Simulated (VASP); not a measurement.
# EuBrO (P4/nmm) in VASP: further runs

One crystal, EuBrO, is run at these levels: LDA+U; tasks: single point.

Everything below comes from runs of VASP 6.6.1. Logs are shortened: lines on timing, memory, paths and dates and some standing lists are left out, and cuts for length are marked.

### Step 1. Starting point

The structure is tetragonal, space group P4/nmm (No. 129). Conventional cell: a = 4.121 Å, b = 4.121 Å, c = 7.266 Å, α = 90.00°, β = 90.00°, γ = 90.00°. Eu (site symmetry 4mm) has 4 O at 2.55 Å as nearest neighbours. O (site symmetry -4m2) has 4 Eu at 2.55 Å and 4 O at 2.91 Å as nearest neighbours. Br (site symmetry 4mm) has 5 Eu at 3.10 to 3.23 Å and 4 O at 3.27 Å as nearest neighbours.

The cell comes from a database or a generator and needn't be the stable form of this composition.

### Step 2. Single point, LDA+U, collinear spin, typed start

The input, INCAR:

```
PREC = Accurate
ENCUT = 520
EDIFF = 1E-6
ISMEAR = 0
SIGMA = 0.05
LREAL = F
LASPH = T
NELM = 150
ALGO = Normal
ISIF = 2
LWAVE = F
LCHARG = F
ISPIN = 2
MAGMOM = 6 6 0 0 0 0
LORBIT = 11
LMAXMIX = 6
LDAU = T
LDAUTYPE = 2
LDAUL = 3 -1 -1
LDAUU = 7 0 0
LDAUJ = 0 0 0
LDAUPRINT = 1
GGA = CA
NBANDS = 43
```

The input, KPOINTS:

```
Automatic mesh
0
Gamma
  5 5 3
```

The input, POSCAR:

```
EuBrO
1.0
    4.1213098800      0.0000000000      0.0000000000
    0.0000000000      4.1213098800      0.0000000000
    0.0000000000      0.0000000000      7.2659395000
Eu O Br
2 2 2
Direct
    0.5000000000      0.0000000000      0.2058000000
    0.0000000000      0.5000000000      0.7942000000
    0.0000000000      0.0000000000      0.0000000000
    0.5000000000      0.5000000000      0.0000000000
    0.5000000000      0.0000000000      0.6497000000
    0.0000000000      0.5000000000      0.3503000000
```

Potentials or basis: VASP PAW PBE potentials, release 64 (Eu, O, Br).

Started as:

```
$ cat potpaw_PBE.64/Eu/POTCAR potpaw_PBE.64/O/POTCAR potpaw_PBE.64/Br/POTCAR > POTCAR
$ mpirun -np 1 vasp_std > vasp.out
```

OUTCAR:

```text
PREC = Accurate
   ENCUT = 520
   EDIFF = 1E-6
   ISMEAR = 0
   LREAL = F
   LASPH = T
   NELM = 150
   ISIF = 2
   ISPIN = 2
   LORBIT = 11
   GGA = CA

 ion  position               nearest neighbor table
   1  0.500  0.000  0.206-   3 2.55   4 2.55   4 2.55   3 2.55   6 3.10   6 3.10   6 3.10   6 3.10

   2  0.000  0.500  0.794-   3 2.55   4 2.55   3 2.55   4 2.55   5 3.10   5 3.10   5 3.10   5 3.10

   3  0.000  0.000  0.000-   2 2.55   2 2.55   1 2.55   1 2.55
   4  0.500  0.500  0.000-   2 2.55   2 2.55   1 2.55   1 2.55
   5  0.500  0.000  0.650-   2 3.10   2 3.10   2 3.10   2 3.10
   6  0.000  0.500  0.350-   1 3.10   1 3.10   1 3.10   1 3.10

  LATTYP: Found a simple tetragonal cell.
 ALAT       =     4.1213098800
 C/A-ratio  =     1.7630170289

  Lattice vectors:

 A1 = (   4.1213098800,   0.0000000000,   0.0000000000)
 A2 = (   0.0000000000,   4.1213098800,   0.0000000000)
 A3 = (   0.0000000000,   0.0000000000,   7.2659395000)

Analysis of symmetry for initial positions (statically):
=====================================================================
 Subroutine PRICEL returns:
 Original cell was already a primitive cell.

 Routine SETGRP: Setting up the symmetry group for a
 simple tetragonal supercell.

 Subroutine GETGRP returns: Found 16 space group operations
 (whereof  8 operations were pure point group operations)
 out of a pool of 16 trial point group operations.

The static configuration has the point symmetry D_2d.
 The point group associated with its full space group is D_4h.

Analysis of symmetry for dynamics (positions and initial velocities):
=====================================================================
 Subroutine PRICEL returns:
 Original cell was already a primitive cell.

 Routine SETGRP: Setting up the symmetry group for a
 simple tetragonal supercell.

 Subroutine GETGRP returns: Found 16 space group operations
 (whereof  8 operations were pure point group operations)
 out of a pool of 16 trial point group operations.

The dynamic configuration has the point symmetry D_2d.
 The point group associated with its full space group is D_4h.

Analysis of structural, dynamic, and magnetic symmetry:
=====================================================================
 Subroutine PRICEL returns:
 Original cell was already a primitive cell.

 Routine SETGRP: Setting up the symmetry group for a
 simple tetragonal supercell.

 Subroutine GETGRP returns: Found 16 space group operations
 (whereof  8 operations were pure point group operations)
 out of a pool of 16 trial point group operations.

The overall configuration has the point symmetry D_2d.
 The point group associated with its full space group is D_4h.

 Subroutine INISYM returns: Found 16 space group operations
 (whereof  8 operations are pure point group operations),
 and found     1 'primitive' translations

[... 193 lines left out ...]
 -0.0000 -0.0000  0.0000 -0.0000  0.0023 -0.0000  0.0003
 -0.0000  0.0000  0.0000 -0.0000 -0.0000  0.0078 -0.0000
 -0.0000  0.0000  0.0000  0.0000  0.0003 -0.0000  0.0037

 occupancies and eigenvectors

  o =  0.0022  v =  0.0000  0.0000  0.0000  0.0000  0.0000  0.0000  0.0000  0.0000  0.0000  0.0001  0.0000  0.9764  0.0000 -0.2159      0.0000  0.0000  0.0000  0.0000  0.0000  0.0000  0.0000  0.0000  0.0000  0.0000  0.0000  0.0000  0.0000  0.0000
  o =  0.0022  v =  0.0000  0.0000  0.0000  0.0000  0.0000  0.0000  0.0000  0.2159 -0.0000  0.9764 -0.0000 -0.0001 -0.0000  0.0000      0.0000  0.0000  0.0000  0.0000  0.0000  0.0000  0.0000  0.0000  0.0000  0.0000  0.0000  0.0000  0.0000  0.0000
  o =  0.0038  v =  0.0000  0.0000  0.0000  0.0000  0.0000  0.0000  0.0000  0.9764  0.0000 -0.2159 -0.0000  0.0000  0.0000  0.0000      0.0000  0.0000  0.0000  0.0000  0.0000  0.0000  0.0000  0.0000  0.0000  0.0000  0.0000  0.0000  0.0000  0.0000
  o =  0.0038  v =  0.0000  0.0000  0.0000  0.0000  0.0000  0.0000  0.0000  0.0000  0.0000 -0.0000  0.0000 -0.2159 -0.0000 -0.9764      0.0000  0.0000  0.0000  0.0000  0.0000  0.0000  0.0000  0.0000  0.0000  0.0000  0.0000  0.0000  0.0000  0.0000
  o =  0.0040  v =  0.0000  0.0000  0.0000  0.0000  0.0000  0.0000  0.0000  0.0000 -1.0000 -0.0000  0.0000 -0.0000 -0.0000 -0.0000      0.0000  0.0000  0.0000  0.0000  0.0000  0.0000  0.0000  0.0000  0.0000  0.0000  0.0000  0.0000  0.0000  0.0000
  o =  0.0044  v =  0.0000  0.0000  0.0000  0.0000  0.0000  0.0000  0.0000 -0.0000 -0.0000  0.0000 -1.0000 -0.0000 -0.0000 -0.0000      0.0000  0.0000  0.0000  0.0000  0.0000  0.0000  0.0000  0.0000  0.0000  0.0000  0.0000  0.0000  0.0000  0.0000
  o =  0.0078  v =  0.0000  0.0000  0.0000  0.0000  0.0000  0.0000  0.0000  0.0000  0.0000 -0.0000  0.0000 -0.0000 -1.0000  0.0000      0.0000  0.0000  0.0000  0.0000  0.0000  0.0000  0.0000  0.0000  0.0000  0.0000  0.0000  0.0000  0.0000  0.0000
  o =  0.2519  v =  0.0000 -0.0000  0.0000  0.0000 -0.0000  1.0000  0.0000  0.0000  0.0000  0.0000  0.0000  0.0000  0.0000  0.0000      0.0000  0.0000  0.0000  0.0000  0.0000  0.0000  0.0000  0.0000  0.0000  0.0000  0.0000  0.0000  0.0000  0.0000
  o =  0.9914  v = -0.2574  0.0000  0.9663  0.0000  0.0000 -0.0000 -0.0000  0.0000  0.0000  0.0000  0.0000  0.0000  0.0000  0.0000      0.0000  0.0000  0.0000  0.0000  0.0000  0.0000  0.0000  0.0000  0.0000  0.0000  0.0000  0.0000  0.0000  0.0000
  o =  0.9914  v =  0.0000  0.0000  0.0000 -0.0000 -0.9663 -0.0000 -0.2574  0.0000  0.0000  0.0000  0.0000  0.0000  0.0000  0.0000      0.0000  0.0000  0.0000  0.0000  0.0000  0.0000  0.0000  0.0000  0.0000  0.0000  0.0000  0.0000  0.0000  0.0000
  o =  0.9929  v = -0.9663  0.0000 -0.2574 -0.0000 -0.0000  0.0000  0.0000  0.0000  0.0000  0.0000  0.0000  0.0000  0.0000  0.0000      0.0000  0.0000  0.0000  0.0000  0.0000  0.0000  0.0000  0.0000  0.0000  0.0000  0.0000  0.0000  0.0000  0.0000
  o =  0.9929  v =  0.0000 -0.0000 -0.0000 -0.0000  0.2574  0.0000 -0.9663  0.0000  0.0000  0.0000  0.0000  0.0000  0.0000  0.0000      0.0000  0.0000  0.0000  0.0000  0.0000  0.0000  0.0000  0.0000  0.0000  0.0000  0.0000  0.0000  0.0000  0.0000
  o =  0.9935  v =  0.0000 -0.0000  0.0000 -1.0000  0.0000  0.0000  0.0000  0.0000  0.0000  0.0000  0.0000  0.0000  0.0000  0.0000      0.0000  0.0000  0.0000  0.0000  0.0000  0.0000  0.0000  0.0000  0.0000  0.0000  0.0000  0.0000  0.0000  0.0000
  o =  0.9936  v =  0.0000  1.0000  0.0000 -0.0000  0.0000  0.0000 -0.0000  0.0000  0.0000  0.0000  0.0000  0.0000  0.0000  0.0000      0.0000  0.0000  0.0000  0.0000  0.0000  0.0000  0.0000  0.0000  0.0000  0.0000  0.0000  0.0000  0.0000  0.0000

 number of electron      60.0000018 magnetization      12.0001019

 Free energy of the ion-electron system (eV)
  ---------------------------------------------------
  ext. energy  EPLUGINS =         0.00000000
  ---------------------------------------------------
  free energy    TOTEN  =       -49.55422028 eV

  energy without entropy =      -49.55183210  energy(sigma->0) =      -49.55302619

 E-fermi :   2.4512     XC(G=0): -10.5265

 val. band max:        2.4058615901   @ k =   0.0000   0.0000   0.0000
 cond. band min:       2.4560688833   @ k =   0.0000   0.0000   0.0000
 fundamental gap:      0.0502072932
 Fermi energy:         2.4511593988

 spin component 1

 k-point     1 :       0.0000    0.0000    0.0000
  band No.  band energies     occupation
      1     -38.9325      1.00000
      2     -38.9225      1.00000
      3     -17.7765      1.00000
      4     -17.4944      1.00000
      5     -17.4944      1.00000
      6     -17.4437      1.00000
[... 529 lines left out ...]
     41       7.3396      0.00000
     42       7.6848      0.00000
 Fermi energy:         2.4511593988

 spin component 2

 k-point     1 :       0.0000    0.0000    0.0000
  band No.  band energies     occupation
      1     -36.3611      1.00000
      2     -36.3470      1.00000
      3     -16.1911      1.00000
      4     -15.6210      1.00000
      5     -15.6210      1.00000
      6     -15.5533      1.00000
[... 529 lines left out ...]
     41       8.7135      0.00000
     42       8.7361      0.00000
 [bands above 42 left out]

------------------------ aborting loop because EDIFF is reached ----------------------------------------

  FORCE on cell =-STRESS in cart. coord.  units (eV):
  Direction    XX          YY          ZZ          XY          YZ          ZX
  --------------------------------------------------------------------------------------
  -------------------------------------------------------------------------------------
  Total       -8.0974312     -8.0974312    -11.6421974      0.0000000      0.0000000      0.0000000
  in kB     -105.1224639   -105.1224639   -151.1413242      0.0000000      0.0000000      0.0000000
  external PRESSURE =    -120.4620840 kB  Pullay stress =       0.0000000 kB

 VOLUME and BASIS-vectors are now :
 -----------------------------------------------------------------------------
  energy-cutoff  :      520.00
  volume of cell :      123.41
      direct lattice vectors                 reciprocal lattice vectors
     4.121309880  0.000000000  0.000000000     0.242641303  0.000000000  0.000000000
     0.000000000  4.121309880  0.000000000     0.000000000  0.242641303  0.000000000
     0.000000000  0.000000000  7.265939500     0.000000000  0.000000000  0.137628451

 POSITION                                       TOTAL-FORCE (eV/Angst)
 -----------------------------------------------------------------------------------
      2.06065      0.00000      1.49533         0.000000      0.000000     -4.121495
      0.00000      2.06065      5.77061         0.000000      0.000000      4.121495
      0.00000      0.00000      0.00000         0.000000     -0.000000     -0.000000
      2.06065      2.06065      0.00000         0.000000     -0.000000     -0.000000
      2.06065      0.00000      4.72068         0.000000      0.000000     -0.648421
      0.00000      2.06065      2.54526         0.000000      0.000000      0.648421
 -----------------------------------------------------------------------------------
    total drift:                                0.000000     -0.000000     -0.000000

  FREE ENERGIE OF THE ION-ELECTRON SYSTEM (eV)
  ---------------------------------------------------
  free  energy   TOTEN  =       -49.5542202768 eV

  energy  without entropy=      -49.5518321007  energy(sigma->0) =      -49.55302619

 total charge

# of ion       s       p       d       f       tot
--------------------------------------------------
    1        2.026   5.661   0.424   6.228  14.340
    2        2.026   5.661   0.424   6.228  14.340
    3        1.550   3.313   0.000   0.000   4.862
    4        1.550   3.313   0.000   0.000   4.862
    5        1.599   3.264   0.013   0.000   4.876
    6        1.599   3.264   0.013   0.000   4.876
--------------------------------------------------
tot         10.349  24.476   0.875  12.457  48.156

 magnetization (x)

# of ion       s       p       d       f       tot
--------------------------------------------------
    1       -0.007  -0.085   0.053   6.174   6.136
    2       -0.007  -0.085   0.053   6.174   6.136
    3       -0.006  -0.236   0.000   0.000  -0.241
    4       -0.006  -0.236   0.000   0.000  -0.241
    5       -0.001  -0.027   0.001   0.000  -0.027
    6       -0.001  -0.027   0.001   0.000  -0.027
--------------------------------------------------
tot         -0.026  -0.696   0.109  12.348  11.735
```

Wall time 13 min (1 thread of Intel Xeon Platinum 8259CL at 2.50GHz (Skylake/Cascade Lake), shared host); peak memory 0.29 GiB.

What came out:

* Free energy: -49.5542 eV
* Pressure: -12.0 GPa
* Largest force: 4.121 eV/Å
* Band gap on the k mesh: none (metal or under the smearing width)
* Net moment: 12.00 μB per cell
* Site moments: Eu +6.14; O -0.24; Br -0.03 μB
* Valence electrons inside the program's atomic spheres: Eu 14.34; O 4.86; Br 4.88

Forces in eV/Å, atoms in the order of the input:
```
Eu   0.000  0.000 -4.121
Eu   0.000  0.000  4.121
O    0.000  0.000  0.000
O    0.000  0.000  0.000
Br   0.000  0.000 -0.648
Br   0.000  0.000  0.648
```

Eigenvalues of the final occupation matrices:
```
    site  spin  trace                         eigenvalues
site 1 f     1   6.21  0.25 0.99 0.99 0.99 0.99 0.99 0.99
site 1 f     2   0.03  0.00 0.00 0.00 0.00 0.00 0.00 0.01
site 2 f     1   6.21  0.25 0.99 0.99 0.99 0.99 0.99 0.99
site 2 f     2   0.03  0.00 0.00 0.00 0.00 0.00 0.00 0.01
```

Caveat: the PAW data sets were made with another functional, which shifts forces and pressure a little; spin-orbit coupling is left out, which moves the levels of the heavy elements. The state reached can hang on the start; a lower one may exist.

### Step 3. Single point, LDA+U, collinear spin, twin_end start

The input, INCAR:

```
PREC = Accurate ; ENCUT = 520
EDIFF = 1E-6 ; ISMEAR = 0
SIGMA = 0.05 ; LREAL = F
LASPH = T ; NELM = 150
ALGO = Normal ; ISIF = 2
LWAVE = F ; LCHARG = F
ISPIN = 2 ; MAGMOM = 6.95 6.95 -0.52 -0.52 -0.03 -0.03
LORBIT = 11 ; LMAXMIX = 6
LDAU = T ; LDAUTYPE = 2
LDAUL = 3 -1 -1 ; LDAUU = 7 0 0
LDAUJ = 0 0 0 ; LDAUPRINT = 1
GGA = CA ; NBANDS = 43
```

The input, KPOINTS:

```
regular mesh
0
Gamma
  5 5 3
```

POSCAR is that of step 2.

Potentials or basis: VASP PAW PBE potentials, release 64 (Eu, O, Br).

Started as:

```
$ cat potpaw_PBE.64/Eu/POTCAR potpaw_PBE.64/O/POTCAR potpaw_PBE.64/Br/POTCAR > POTCAR
$ mpirun -np 1 vasp_std > vasp.out
```

OUTCAR:

```text
PREC = Accurate
   ENCUT = 520
   EDIFF = 1E-6
   ISMEAR = 0
   LREAL = F
   LASPH = T
   NELM = 150
   ISIF = 2
   ISPIN = 2
   LORBIT = 11
   GGA = CA

 ion  position               nearest neighbor table
   1  0.500  0.000  0.206-   3 2.55   4 2.55   4 2.55   3 2.55   6 3.10   6 3.10   6 3.10   6 3.10

   2  0.000  0.500  0.794-   3 2.55   4 2.55   3 2.55   4 2.55   5 3.10   5 3.10   5 3.10   5 3.10

   3  0.000  0.000  0.000-   2 2.55   2 2.55   1 2.55   1 2.55
   4  0.500  0.500  0.000-   2 2.55   2 2.55   1 2.55   1 2.55
   5  0.500  0.000  0.650-   2 3.10   2 3.10   2 3.10   2 3.10
   6  0.000  0.500  0.350-   1 3.10   1 3.10   1 3.10   1 3.10

  LATTYP: Found a simple tetragonal cell.
 ALAT       =     4.1213098800
 C/A-ratio  =     1.7630170289

  Lattice vectors:

 A1 = (   4.1213098800,   0.0000000000,   0.0000000000)
 A2 = (   0.0000000000,   4.1213098800,   0.0000000000)
[... 1374 lines left out ...]
  -------------------------------------------------------------------------------------
  Total       -8.0922390     -8.0922390    -11.6342356      0.0000000     -0.0000000      0.0000000
  in kB     -105.0550571   -105.0550571   -151.0379622      0.0000000     -0.0000000      0.0000000
  external PRESSURE =    -120.3826922 kB  Pullay stress =       0.0000000 kB

 VOLUME and BASIS-vectors are now :
 -----------------------------------------------------------------------------
  energy-cutoff  :      520.00
  volume of cell :      123.41
      direct lattice vectors                 reciprocal lattice vectors
     4.121309880  0.000000000  0.000000000     0.242641303  0.000000000  0.000000000
     0.000000000  4.121309880  0.000000000     0.000000000  0.242641303  0.000000000
     0.000000000  0.000000000  7.265939500     0.000000000  0.000000000  0.137628451

 POSITION                                       TOTAL-FORCE (eV/Angst)
 -----------------------------------------------------------------------------------
      2.06065      0.00000      1.49533        -0.000000      0.000000     -4.119469
      0.00000      2.06065      5.77061         0.000000     -0.000000      4.119469
      0.00000      0.00000      0.00000         0.000000      0.000000     -0.000000
      2.06065      2.06065      0.00000         0.000000     -0.000000     -0.000000
      2.06065      0.00000      4.72068         0.000000     -0.000000     -0.648457
      0.00000      2.06065      2.54526         0.000000     -0.000000      0.648457
 -----------------------------------------------------------------------------------
    total drift:                                0.000000     -0.000000     -0.000000

  FREE ENERGIE OF THE ION-ELECTRON SYSTEM (eV)
  ---------------------------------------------------
  free  energy   TOTEN  =       -49.5542185343 eV

  energy  without entropy=      -49.5518341262  energy(sigma->0) =      -49.55302633

 total charge

# of ion       s       p       d       f       tot
--------------------------------------------------
    1        2.026   5.661   0.424   6.229  14.340
    2        2.026   5.661   0.424   6.229  14.340
    3        1.550   3.313   0.000   0.000   4.862
    4        1.550   3.313   0.000   0.000   4.862
    5        1.599   3.264   0.013   0.000   4.876
    6        1.599   3.264   0.013   0.000   4.876
--------------------------------------------------
tot         10.349  24.476   0.874  12.457  48.157

 magnetization (x)

# of ion       s       p       d       f       tot
--------------------------------------------------
    1       -0.007  -0.085   0.053   6.174   6.136
    2       -0.007  -0.085   0.053   6.174   6.136
    3       -0.006  -0.236   0.000   0.000  -0.242
    4       -0.006  -0.236   0.000   0.000  -0.242
    5       -0.001  -0.027   0.001   0.000  -0.027
    6       -0.001  -0.027   0.001   0.000  -0.027
--------------------------------------------------
tot         -0.026  -0.697   0.109  12.349  11.734
```

OSZICAR:

```text
N       E                     dE             d eps       ncg     rms          rms(c)
DAV:   1     0.574884616540E+03    0.57488E+03   -0.22008E+04  2979   0.570E+03
DAV:   2     0.121203391427E+03   -0.45368E+03   -0.38613E+03  2947   0.624E+02
DAV:   3    -0.224075093458E+02   -0.14361E+03   -0.13769E+03  3238   0.256E+02
DAV:   4    -0.396387446009E+02   -0.17231E+02   -0.16946E+02  3633   0.887E+01
[... 50 lines left out ...]
DAV:  55    -0.495542171164E+02    0.66352E-05   -0.21109E-04  4000   0.138E-01    0.207E-01
DAV:  56    -0.495542145339E+02    0.25825E-05   -0.77137E-05  3530   0.182E-01    0.151E-01
DAV:  57    -0.495542203307E+02   -0.57968E-05   -0.58924E-05  3930   0.302E-02    0.102E-01
DAV:  58    -0.495542179174E+02    0.24133E-05   -0.15170E-05  2253   0.389E-02    0.150E-01
DAV:  59    -0.495542185343E+02   -0.61693E-06   -0.49206E-06  2384   0.205E-02
   1 F= -.49554219E+02 E0= -.49553026E+02  d E =-.238441E-02  mag=    12.0000
```

It took 11 min on 1 thread of Intel Xeon Platinum 8259CL at 2.50GHz (Skylake/Cascade Lake), shared host; peak memory 0.29 GiB.

What came out:

* Free energy: -49.5542 eV
* Pressure: -12.0 GPa
* Largest force: 4.119 eV/Å
* Band gap on the k mesh: none (metal or under the smearing width)
* Net moment: 12.00 μB per cell
* Site moments: Eu +6.14; O -0.24; Br -0.03 μB
* Valence electrons inside the program's atomic spheres: Eu 14.34; O 4.86; Br 4.88

Forces in eV/Å, atoms in the order of the input:
```
Eu   0.000  0.000 -4.119
Eu   0.000  0.000  4.119
O    0.000  0.000  0.000
O    0.000  0.000  0.000
Br   0.000  0.000 -0.648
Br   0.000  0.000  0.648
```

Eigenvalues of the final occupation matrices:
```tsv
site	spin	trace	eigenvalues
site 1 f	1	6.21	0.25 0.99 0.99 0.99 0.99 0.99 0.99
site 1 f	2	0.03	0.00 0.00 0.00 0.00 0.00 0.00 0.01
site 2 f	1	6.21	0.25 0.99 0.99 0.99 0.99 0.99 0.99
site 2 f	2	0.03	0.00 0.00 0.00 0.00 0.00 0.00 0.01
```

Caveat: the PAW data sets were made with another functional, which shifts forces and pressure a little; spin-orbit coupling is left out, which moves the levels of the heavy elements. The state reached can hang on the start; a lower one may exist.
